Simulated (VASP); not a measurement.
Data:

```yaml
crystal:
  lattice:
    - [3.81778, 0.00000, 0.00000]
    - [-1.90889, 3.30629, 0.00000]
    - [0.00000, 0.00000, 6.36380]
  atoms:
    - { symbol: Sc, position: [0.00000, 0.00000, 0.00000] }
    - { symbol: Ag, position: [0.00000, 0.00000, 0.50000] }
    - { symbol: Se, position: [0.33333, 0.66667, 0.23956] }
    - { symbol: Se, position: [0.66667, 0.33333, 0.76044] }
```

Calculation: LDA (Ceperley-Alder, Perdew-Zunger), VASP's LDA PAW potentials (set 64) (plane waves; VASP). Settings: 400 eV cut-off, 8×8×4 Γ-centred mesh, tetrahedra with Blöchl corrections, potentials Sc_sv Ag Se.

Question: The job: ScAgSe₂ (space group P-3m1), 4 atoms, LDA, static run, 400 eV, 8×8×4 Γ-centred mesh. Roughly how much core time does it take on a busy server core?

Answer: About 50 core-seconds (one run on a shared machine, a rough figure). It had 35 irreducible k-points, 21 bands, up to 1472 plane waves and 15 electronic steps.

The structure comes from a computed database's ScAgSe2 entry (P-3m1); how it stands against other phases isn't given here. It was relaxed first, which changed the volume by -8 %.
